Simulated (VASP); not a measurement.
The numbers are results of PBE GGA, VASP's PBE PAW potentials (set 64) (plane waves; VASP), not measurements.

VASP ran on this input.

File POSCAR:
```
Cs(111) slab
1
    8.6968131441     0.0000000000     0.0000000000
   -4.3484060680     7.5316611663     0.0000000000
    0.0000000000     0.0000000000    29.3237430010
Cs
8
Direct
  0.6666670000   0.3333330000   0.2881140000
  0.3333330000   0.6666670000   0.3486530000
  0.0000000000   0.0000000000   0.4091920000
  0.6666670000   0.3333330000   0.4697310000
  0.3333330000   0.6666670000   0.5302690000
  0.0000000000   0.0000000000   0.5908080000
  0.6666670000   0.3333330000   0.6513470000
  0.3333330000   0.6666670000   0.7118860000
```

### INCAR
```
ALGO=Normal
DIPOL=0.5 0.5 0.5
EDIFF=1E-6
ENCUT=400
GGA=PE
IDIPOL=3
ISMEAR=1
LASPH=.True.
LCHARG=.False.
LDIPOL=.True.
LMAXMIX=4
LORBIT=11
LREAL=.False.
LVHAR=.True.
LWAVE=.False.
NELM=100
NELMIN=4
PREC=Normal
SIGMA=0.1
SYSTEM=Cs(111) slab
```

### KPOINTS
```
Automatic mesh
0
Gamma
4 4 1
0 0 0
```

POTCAR, in this order: Cs_sv (PBE.64 set). Program: vasp_std. Read from the step before: WAVECAR.

Output

File OSZICAR:
```
       N       E                     dE             d eps       ncg     rms          rms(c)
DAV:   1    -0.613038760916E+01   -0.61304E+01   -0.17499E-05   231   0.488E-03    0.905E-04
DAV:   2    -0.613038746377E+01    0.14539E-06   -0.14070E-06   296   0.216E-03    0.411E-04
DAV:   3    -0.613038749393E+01   -0.30156E-07   -0.12486E-07   216   0.822E-04    0.203E-04
DAV:   4    -0.613038751812E+01   -0.24188E-07   -0.33493E-08   208   0.527E-04
   1 F= -.61303875E+01 E0= -.61285220E+01  d E =-.559657E-02
```

**OUTCAR**
```
------------------------ aborting loop because EDIFF is reached ----------------------------------------
  FORCE on cell =-STRESS in cart. coord.  units (eV):
  Direction    XX          YY          ZZ          XY          YZ          ZX
  --------------------------------------------------------------------------------------
  Total       -0.5249909     -0.5249909     -0.1166486     -0.0000000      0.0000000      0.0000000
  in kB       -0.4379172     -0.4379172     -0.0973015     -0.0000000      0.0000000      0.0000000
  external PRESSURE =      -0.3243787 kB  Pullay stress =       0.0000000 kB
  volume of cell :     1920.75
      direct lattice vectors                 reciprocal lattice vectors
     8.696813144  0.000000000  0.000000000     0.114984648  0.066386409  0.000000000
    -4.348406068  7.531661166  0.000000000     0.000000000  0.132772834  0.000000000
     0.000000000  0.000000000 29.323743001     0.000000000  0.000000000  0.034102059
 POSITION                                       TOTAL-FORCE (eV/Angst)
 -----------------------------------------------------------------------------------
      4.34841      2.51055      8.44858         0.000000      0.000000      0.011426
     -0.00000      5.02111     10.22381         0.000000      0.000000      0.000929
      0.00000      0.00000     11.99904         0.000000      0.000000     -0.023730
      4.34841      2.51055     13.77427        -0.000000      0.000000      0.016297
     -0.00000      5.02111     15.54947        -0.000000      0.000000     -0.016297
      0.00000      0.00000     17.32470         0.000000     -0.000000      0.023730
      4.34841      2.51055     19.09993        -0.000000     -0.000000     -0.000929
     -0.00000      5.02111     20.87516        -0.000000     -0.000000     -0.011426
 -----------------------------------------------------------------------------------
    total drift:                                0.000000     -0.000000      0.000000
  FREE ENERGIE OF THE ION-ELECTRON SYSTEM (eV)
  ---------------------------------------------------
  free  energy   TOTEN  =        -6.1303875181 eV

  energy  without entropy=       -6.1247909486  energy(sigma->0) =       -6.12852199

 total charge

# of ion       s       p       d       tot
------------------------------------------
    1        1.865   4.678   0.005   6.548
    2        1.864   4.680   0.007   6.552
    3        1.860   4.684   0.010   6.554
    4        1.863   4.682   0.009   6.554
    5        1.863   4.682   0.009   6.554
    6        1.860   4.684   0.010   6.554
    7        1.864   4.680   0.007   6.552
    8        1.865   4.678   0.005   6.548
--------------------------------------------------
tot         14.907  37.448   0.061  52.416
```
(Selected blocks of OUTCAR.)

The cell is a thin slab with vacuum, built from Cs (bcc): (111) face.
